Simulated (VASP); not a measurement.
Method: PBEsol GGA with spin-orbit coupling, VASP's PBE PAW potentials (set 64) (plane waves; VASP).

The input files of a VASP run:

INCAR:
```
SIGMA = 0.05   # width (eV)
ISMEAR = 0
LCHARG = .False.
ENCUT = 400
LSORBIT = .True.
SYSTEM = BaSn2
PREC = Accurate
MAGMOM = 0 0 0 0 0 0 0 0 0
LREAL = .False.
NELM = 100   # most electronic steps
EDIFF = 1E-6
LASPH = .True.
ALGO = Normal   # blocked Davidson
GGA = PS   # PBEsol
GGA_COMPAT = .False.
LWAVE = .False.
LMAXMIX = 4   # l cut-off of mixed one-centre charges
```

### KPOINTS_OPT
```
k-points along high-symmetry lines
5
Line-mode
Reciprocal
  0.000000   0.000000   0.000000 ! GAMMA
  0.500000   0.000000   0.000000 ! M

  0.500000   0.000000   0.000000 ! M
  0.333333   0.333333   0.000000 ! K

  0.333333   0.333333   0.000000 ! K
  0.000000   0.000000   0.000000 ! GAMMA

  0.000000   0.000000   0.000000 ! GAMMA
  0.000000   0.000000   0.500000 ! A

  0.000000   0.000000   0.500000 ! A
  0.500000   0.000000   0.500000 ! L

  0.500000   0.000000   0.500000 ! L
  0.333333   0.333333   0.500000 ! H

  0.333333   0.333333   0.500000 ! H
  0.000000   0.000000   0.500000 ! A

  0.500000   0.000000   0.500000 ! L
  0.500000   0.000000   0.000000 ! M

  0.333333   0.333333   0.500000 ! H
  0.333333   0.333333   0.000000 ! K
```

File POSCAR:
```
BaSn2
1
    4.7084774084    -0.0000000000     0.0000000000
   -2.3542387042     4.0776615177    -0.0000000000
    0.0000000000     0.0000000000     5.3945438757
Ba Sn
1 2
Direct
  1.0000000000   0.0000000000   0.5000000000
  0.6666670000   0.3333330000   0.8974020252
  0.3333330000   0.6666670000   0.1025979748
```

File KPOINTS:
```
K-points
0
Gamma
5 5 4
0 0 0
```

POTCAR, in this order: Ba_sv Sn_d (PBE.64 set). Program: vasp_ncl.

The resulting files:

File OSZICAR:
```
       N       E                     dE             d eps       ncg     rms          rms(c)
DAV:   1     0.398405835159E+03    0.39841E+03   -0.15798E+04  1618   0.183E+03
DAV:   2     0.491557024112E+02   -0.34925E+03   -0.34021E+03  1628   0.521E+02
DAV:   3    -0.922731365810E+01   -0.58383E+02   -0.56805E+02  1930   0.200E+02
DAV:   4    -0.127930518564E+02   -0.35657E+01   -0.35395E+01  2090   0.512E+01
DAV:   5    -0.129480134074E+02   -0.15496E+00   -0.15483E+00  2396   0.895E+00    0.477E+00
DAV:   6    -0.128447785922E+02    0.10323E+00   -0.16655E-01  2038   0.427E+00    0.269E+00
DAV:   7    -0.128139833786E+02    0.30795E-01   -0.11912E-01  2174   0.289E+00    0.120E+00
DAV:   8    -0.128144384265E+02   -0.45505E-03   -0.11676E-02  2212   0.651E-01    0.317E-01
DAV:   9    -0.128139968252E+02    0.44160E-03   -0.26558E-03  1936   0.432E-01    0.828E-02
DAV:  10    -0.128140623918E+02   -0.65567E-04   -0.40430E-04  2214   0.146E-01    0.280E-02
DAV:  11    -0.128140704318E+02   -0.80400E-05   -0.18650E-05  2010   0.252E-02    0.156E-02
DAV:  12    -0.128140757932E+02   -0.53615E-05   -0.58087E-06  1656   0.155E-02    0.437E-03
DAV:  13    -0.128140757114E+02    0.81888E-07   -0.70528E-07  1244   0.645E-03
   1 F= -.12814076E+02 E0= -.12813959E+02  d E =-.233538E-03  mag=     0.0000     0.0000    -0.0000
       N       E                     dE             ncg
       N       E                     dE             ncg
       N       E                     dE             ncg
```

**OUTCAR**
```
------------------------ aborting loop because EDIFF is reached ----------------------------------------
  FORCE on cell =-STRESS in cart. coord.  units (eV):
  Direction    XX          YY          ZZ          XY          YZ          ZX
  --------------------------------------------------------------------------------------
  Total        0.0079034      0.0079034     -0.0282550     -0.0000000      0.0000000      0.0000000
  in kB        0.1222583      0.1222583     -0.4370784     -0.0000000      0.0000000      0.0000000
  external PRESSURE =      -0.0641873 kB  Pullay stress =       0.0000000 kB
  volume of cell :      103.57
      direct lattice vectors                 reciprocal lattice vectors
     4.708477408  0.000000000  0.000000000     0.212382882  0.122619300  0.000000000
    -2.354238704  4.077661518  0.000000000     0.000000000  0.245238600  0.000000000
     0.000000000  0.000000000  5.394543876     0.000000000  0.000000000  0.185372484
  FREE ENERGIE OF THE ION-ELECTRON SYSTEM (eV)
  ---------------------------------------------------
  free  energy   TOTEN  =       -12.8140757114 eV

  energy  without entropy=      -12.8138421732  energy(sigma->0) =      -12.81395894

 Ion:    1  E_soc:     -0.3978842

 Ion:    2  E_soc:     -0.1163428

 Ion:    3  E_soc:     -0.1163428
```
(Selected blocks of OUTCAR.)

The structure comes from a computed database's BaSn2 entry (P-3m1); how it stands against other phases isn't given here. It was relaxed first. The k-mesh is coarse (spacing up to 0.31 per Å, 2π included), so the numbers may not be converged in it.
